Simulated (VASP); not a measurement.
A periodic (001) film of C (diamond) under biaxial in-plane strain, normal axis and ions relaxed with LDA. Gaps from mBJ in VASP (PAW), over mesh and path in the film cell's folded zone.

```
strain (%)  gap (eV)
----------  --------
-1             4.862
+0             4.965
+1             4.593
```

Problem. Take the slope on the side of compression and predict the gap at -2 %.

Solution. The slope is 0.103 eV per cent, which gives 4.965 + (0.103)(-2) = 4.76 eV. The run gave 4.71 eV, -0.04 eV from the line.

The compound is C in the diamond structure.
